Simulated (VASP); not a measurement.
These are PBE GGA, VASP's PBE PAW potentials (set 64) (plane waves; VASP) values and carry that method's errors.

Input for VASP

**KPOINTS**
```
Automatic mesh
0
Gamma
8 8 8
0 0 0
```

### POSCAR
```
ZnTe
1.0
  0.0000000000   3.0877232080   3.0877232080
  3.1803549042   0.0000000000   3.0877232080
  3.1803549042   3.0877232080   0.0000000000
Zn Te
1 1
Cart
  0.0000000000   0.0000000000   0.0000000000
  1.5901774521   1.5438616040   1.5438616040
```

### INCAR
```
NSW  =  30   ! most ionic steps
ISIF  =  2
ALGO  =  Normal
IBRION  =  2   ! conjugate gradients
LCHARG  =  .False.
LMAXMIX  =  4   ! l cut-off of mixed one-centre charges
ENCUT  =  480   ! plane-wave cut-off (eV)
PREC  =  Accurate
ISMEAR  =  0   ! Gaussian
EDIFFG  =  -0.01   ! ionic stop
LASPH  =  .True.   ! aspherical one-centre terms
LREAL  =  .False.
LWAVE  =  .False.
EDIFF  =  1E-7   ! SCF stop (eV)
GGA  =  PE   ! PBE
SYSTEM  =  ZnTe
NELM  =  100   ! most electronic steps
SIGMA  =  0.05   ! width (eV)
```

POTCAR, in this order: Zn Te (PBE.64 set). Program: vasp_std.

Unless said otherwise, spin-orbit coupling is left out, though it shifts the bands of the heavy elements here.

Question: Predict the energy per atom (σ→0), pressure, band gap (on the k-mesh).

Answer: 
```
Quantity                           Value
------------------------  --------------
energy per atom (σ→0)     -2.589 eV/atom
band gap (on the k-mesh)         0.91 eV
pressure                       -1.08 GPa
```

File OSZICAR:
```
...
DAV:   9    -0.517887486759E+01   -0.25627E-03   -0.10198E-03  1649   0.309E-01    0.119E-01
DAV:  10    -0.517889350688E+01   -0.18639E-04   -0.71510E-05  1954   0.847E-02    0.911E-02
DAV:  11    -0.517894858501E+01   -0.55078E-04   -0.93670E-05  1594   0.677E-02    0.520E-02
DAV:  12    -0.517894896087E+01   -0.37586E-06   -0.42915E-06  1968   0.342E-02    0.190E-02
DAV:  13    -0.517894924378E+01   -0.28291E-06   -0.21209E-07  1412   0.519E-03    0.148E-02
DAV:  14    -0.517895009497E+01   -0.85119E-06   -0.96816E-07  1639   0.638E-03    0.113E-03
DAV:  15    -0.517895012419E+01   -0.29223E-07   -0.18273E-08  1207   0.182E-03
   1 F= -.51789501E+01 E0= -.51789501E+01  d E =-.517895E+01
```

The compound is ZnTe in the zinc blende structure. This cell was strained or had an atom moved on purpose.
